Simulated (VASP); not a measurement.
```
CELL_PARAMETERS angstrom
      4.28255     0.00000     0.00000
     -2.14128     3.70880     0.00000
      0.00000     0.00000    32.62455
ATOMIC_POSITIONS crystal
  Al 0.00000 0.00000 0.25885
  Al 0.66667 0.33333 0.36602
  Al 0.33333 0.66667 0.31244
  Al 0.33333 0.66667 0.47320
  Al 0.00000 0.00000 0.41962
  Al 0.00000 0.00000 0.58039
  Al 0.66667 0.33333 0.52680
  Al 0.66667 0.33333 0.68756
  Al 0.33333 0.66667 0.63397
  Al 0.00000 0.00000 0.74115
  Au 0.66667 0.33333 0.28564
  Au 0.33333 0.66667 0.39282
  Au 0.00000 0.00000 0.50000
  Au 0.66667 0.33333 0.60718
  Au 0.33333 0.66667 0.71436
```

These are PBE GGA, VASP's PBE PAW potentials (set 64) (plane waves; VASP) values and carry that method's errors. Run with PREC = Normal, EDIFF = 1E-5, 400 eV cut-off, 8×8×1 Γ-centred mesh, first-order Methfessel-Paxton smearing of 0.10 eV, potentials Al Au.

Task: The ions are relaxed. Predict the relaxed structure.

Result: 
```
CELL_PARAMETERS angstrom
      4.28255     0.00000     0.00000
     -2.14128     3.70880     0.00000
      0.00000     0.00000    32.62455
ATOMIC_POSITIONS crystal
  Al 0.00000 0.00000 0.26156
  Al 0.66667 0.33333 0.36490
  Al 0.33333 0.66667 0.31178
  Al 0.33333 0.66667 0.47329
  Al 0.00000 0.00000 0.41870
  Al 0.00000 0.00000 0.58130
  Al 0.66667 0.33333 0.52671
  Al 0.66667 0.33333 0.68822
  Al 0.33333 0.66667 0.63510
  Al 0.00000 0.00000 0.73844
  Au 0.66667 0.33333 0.28422
  Au 0.33333 0.66667 0.39310
  Au 0.00000 0.00000 0.50000
  Au 0.66667 0.33333 0.60690
  Au 0.33333 0.66667 0.71578
```

Task: How much energy does the relaxation gain?

Result: The energy (σ→0) changes by -3.4 meV/atom, in 8 ionic steps.

```csv
step,E(σ→0) (eV),max force (eV/Å),pressure (GPa),volume (Å³)
1,-58.0010,0.306,-0.49,518.18
2,-58.0211,0.248,-0.49,518.18
3,-58.0437,0.149,-0.48,518.18
4,-58.0487,0.071,-0.45,518.18
5,-58.0503,0.072,-0.43,518.18
6,-58.0516,0.041,-0.40,518.18
7,-58.0522,0.036,-0.38,518.18
8,-58.0526,0.015,-0.37,518.18
```

The cell is a thin slab with vacuum, built from AuAl2 (fluorite): (111) face.
